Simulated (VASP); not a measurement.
A convergence study with VASP on ZnO (wurtzite): one setting is varied, all else stays as given below, so the limit is that of these other settings. ε∞ is the independent-particle value. The Γ-centred mesh is coarse for LDA's small direct gap at Γ, which it overweights, so ε∞ likely comes out too high throughout: the study shows convergence with bands, not a converged dielectric constant of ZnO.

```yaml
crystal:
  lattice:
    - [1.62500, -2.81458, 0.00000]
    - [1.62500, 2.81458, 0.00000]
    - [0.00000, 0.00000, 5.21000]
  atoms:
    - { symbol: Zn, position: [0.66667, 0.33333, 0.50000] }
    - { symbol: Zn, position: [0.33333, 0.66667, 0.00000] }
    - { symbol: O, position: [0.66667, 0.33333, 0.88200] }
    - { symbol: O, position: [0.33333, 0.66667, 0.38200] }
```

Calculation: LDA (Ceperley-Alder, Perdew-Zunger), VASP's LDA PAW potentials (set 64) (plane waves; VASP). The tightest run used: 700 eV cut-off, 7×7×4 Γ-centred mesh, Gaussian smearing of 0.050 eV, potentials Zn O.

```
setting      mean ε∞  bands
-----------  -------  -----
NBANDS = 19     5.73     19
NBANDS = 20     6.30     20
NBANDS = 22     6.78     22
```

Problem. These are the cheaper rows. Estimate the results at NBANDS = 146, and how far the last row shown lies from them.

Solution. 
```json
[
 {"quantity": "mean ε∞", "tightest run": "7.61", "last row shown is off by": "-0.83"}
]
```

The compound is ZnO in the wurtzite structure. The cell was not relaxed at this level.
